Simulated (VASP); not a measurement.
Calculation: PBEsol GGA, VASP's PBE PAW potentials (set 64) (plane waves; VASP 6.6.1).

The input files of a VASP run:

POSCAR:
```
AgGaSe2
1
   -2.9600147613     2.9600147613     5.5398465449
    2.9600147613    -2.9600147613     5.5398465449
    2.9600147613     2.9600147613    -5.5398465449
Ga Ag Se
2 2 4
Direct
  0.5000000000   0.5000000000   0.0000000000
  0.2500000000   0.7500000000   0.5000000000
  0.0000000000   0.0000000000   0.0000000000
  0.7500000000   0.2500000000   0.5000000000
  0.8750000000   0.8497931962   0.4747931962
  0.1502068038   0.6250000000   0.0252068038
  0.3750000000   0.4002068038   0.5252068038
  0.5997931962   0.1250000000   0.9747931962
```

**INCAR**
```
# general
SYSTEM =AgGaSe2
PREC   =Accurate
ENCUT  =400   # plane-wave cut-off (eV)
LREAL  =.FALSE.   # projection in real space or not
LASPH  =.TRUE.
NBANDS =129

# electronic loop
EDIFF  =1E-7   # SCF stop (eV)
NELM   =100
ALGO   =Normal   # blocked Davidson
LMAXMIX=4   # l cut-off of mixed one-centre charges

# smearing
ISMEAR =0   # Gaussian
SIGMA  =0.01

# functional
GGA    =PS

# output
LWAVE  =.FALSE.
LCHARG =.FALSE.
NEDOS  =1001   # DOS grid

# other
LOPTICS=.TRUE.
CSHIFT =0.1
```

File KPOINTS:
```
Automatic mesh
0
Gamma
12 12 12
0 0 0
```

POTCAR, in this order: Ga_d Ag Se (PBE.64 set). Program: vasp_std.

The resulting files:

File OSZICAR:
```
       N       E                     dE             d eps       ncg     rms          rms(c)
DAV:   1     0.609849485376E+03    0.60985E+03   -0.19345E+04 54420   0.563E+02
DAV:   2     0.619609445227E+02   -0.54789E+03   -0.45450E+03 45126   0.231E+02
DAV:   3    -0.292505796495E+02   -0.91212E+02   -0.88427E+02 49604   0.663E+01
DAV:   4    -0.330155361037E+02   -0.37650E+01   -0.37528E+01 49268   0.139E+01
DAV:   5    -0.330626182936E+02   -0.47082E-01   -0.47069E-01 53316   0.152E+00    0.104E+01
DAV:   6    -0.321032267730E+02    0.95939E+00   -0.61569E-01 55065   0.837E+00    0.771E+00
DAV:   7    -0.320358919957E+02    0.67335E-01   -0.19295E-01 52032   0.132E+00    0.369E+00
DAV:   8    -0.320211035319E+02    0.14788E-01   -0.34584E-02 51641   0.479E-01    0.546E-01
DAV:   9    -0.320211350022E+02   -0.31470E-04   -0.20574E-03 50340   0.110E-01    0.928E-02
DAV:  10    -0.320212610631E+02   -0.12606E-03   -0.23287E-04 54669   0.449E-02    0.519E-02
DAV:  11    -0.320213261009E+02   -0.65038E-04   -0.33098E-05 49930   0.141E-02    0.180E-02
DAV:  12    -0.320213446058E+02   -0.18505E-04   -0.13173E-05 48180   0.914E-03    0.483E-03
DAV:  13    -0.320213445502E+02    0.55627E-07   -0.50114E-07 57535   0.230E-03
   1 F= -.32021345E+02 E0= -.32021345E+02  d E =-.203837E-22
 imaginary and real dielectric function
```

OUTCAR:
```
------------------------ aborting loop because EDIFF is reached ----------------------------------------
  FORCE on cell =-STRESS in cart. coord.  units (eV):
  Direction    XX          YY          ZZ          XY          YZ          ZX
  --------------------------------------------------------------------------------------
  Total       -0.1008977     -0.1008977     -0.0368308      0.0000000      0.0000000     -0.0000000
  in kB       -0.8326190     -0.8326190     -0.3039315      0.0000000      0.0000000     -0.0000000
  external PRESSURE =      -0.6563898 kB  Pullay stress =       0.0000000 kB
  volume of cell :      194.15
      direct lattice vectors                 reciprocal lattice vectors
    -2.960014761  2.960014761  5.539846545     0.000000000  0.168918077  0.090255208
     2.960014761 -2.960014761  5.539846545     0.168918077  0.000000000  0.090255208
     2.960014761  2.960014761 -5.539846545     0.168918077  0.168918077  0.000000000
 POSITION                                       TOTAL-FORCE (eV/Angst)
 -----------------------------------------------------------------------------------
      0.00000      0.00000      5.53985        -0.000000      0.000000      0.000000
      2.96001      0.00000      2.76992        -0.000000     -0.000000     -0.000000
      0.00000      0.00000      0.00000        -0.000000      0.000000     -0.000000
      0.00000      2.96001      2.76992        -0.000000     -0.000000     -0.000000
      1.33078      1.48001      6.92481         0.009316     -0.000000     -0.000000
      1.48001     -1.33078      4.15488        -0.000000     -0.009316      0.000000
      1.62923      1.48001      1.38496        -0.009316      0.000000      0.000000
      1.48001      4.29080     -1.38496        -0.000000      0.009316     -0.000000
 -----------------------------------------------------------------------------------
    total drift:                                0.000005      0.000005      0.000005
  FREE ENERGIE OF THE ION-ELECTRON SYSTEM (eV)
  ---------------------------------------------------
  free  energy   TOTEN  =       -32.0213445502 eV

  energy  without entropy=      -32.0213445502  energy(sigma->0) =      -32.02134455

 plasma frequency squared (from intraband transitions) (eV^2)
  --------------------------------------------------------------------------------------
       0.000       0.000      -0.000
       0.000       0.000       0.000
      -0.000       0.000       0.000

 plasma frequency squared (from interband transitions, int dw w eps(2)(w)) (eV^2)
  --------------------------------------------------------------------------------------
     318.863       0.000       0.000       0.000      -0.000      -0.000
       0.000      -0.000     318.863       0.000       0.000       0.000
      -0.000       0.000       0.000      -0.000     319.158       0.000
```
(Selected blocks of OUTCAR.)

The dielectric response may not be converged in the k-mesh; for small gaps it tends to come out too large.

The compound is AgGaSe2 in the chalcopyrite structure. It was relaxed first.
